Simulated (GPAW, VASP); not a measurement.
An input for GPAW (PBE, GPAW PAW datasets PBE (gpaw-data 1.0.1)):

```
from ase import Atoms
from ase.units import GPa
from gpaw import GPAW

atoms = Atoms(['Pb', 'I', 'I'],
              cell=[[2.280000, -3.949076, 0.000000],
                    [2.280000, 3.949076, 0.000000],
                    [0.000000, 0.000000, 6.980000]],
              scaled_positions=[[0.000000, 0.000000, 0.000000],
                                [0.333333, 0.666667, 0.268000],
                                [0.666667, 0.333333, 0.732000]],
              pbc=True)

calc = GPAW(mode={'name': 'pw', 'ecut': 600},
            xc='PBE',
            kpts={'size': (4, 4, 3), 'gamma': True},
            occupations={'name': 'fermi-dirac', 'width': 0.02},
            nbands=-6,
            convergence={'density': 1e-05, 'bands': -4},
            symmetry={'symmorphic': False, 'tolerance': 0.0005},
            maxiter=120,
            txt='-')

atoms.calc = calc

energy = atoms.get_potential_energy()
print('Energy (eV):', round(energy, 6))
forces = atoms.get_forces()
print('Forces (eV/Ang):')
print(forces.round(5))
stress = atoms.get_stress()
print('Stress (GPa, Voigt):', (stress / GPa).round(4))
```

### Question
Translate it to VASP.

### Answer
One set of files that does it:

INCAR:
```
ALGO = Normal
EDIFF = 1E-6
ENCUT = 300
GGA = PE
ISIF = 2
ISMEAR = -1
LASPH = T
LCHARG = F
LMAXMIX = 4
LREAL = F
LWAVE = F
NELM = 100
PREC = Accurate
SIGMA = 0.02
SYSTEM = PbI2
```

POSCAR:
```
PbI2
1
    2.2800000000    -3.9490760000     0.0000000000
    2.2800000000     3.9490760000     0.0000000000
    0.0000000000     0.0000000000     6.9800000000
Pb I
1 2
Direct
  0.0000000000   0.0000000000   0.0000000000
  0.3333330000   0.6666670000   0.2680000000
  0.6666670000   0.3333330000   0.7320000000
```

File KPOINTS:
```
Regular mesh
0
Gamma
4 4 3
```

POTCAR, in this order: Pb_d I (PBE.64 set). Program: vasp_std.

The two runs describe the same crystal, functional and task. Each code takes its own potentials, basis and convergence tests.

The structure is a typed PbI2 crystal (P-3m1). The cell was not relaxed at this level, and it may have been scaled.
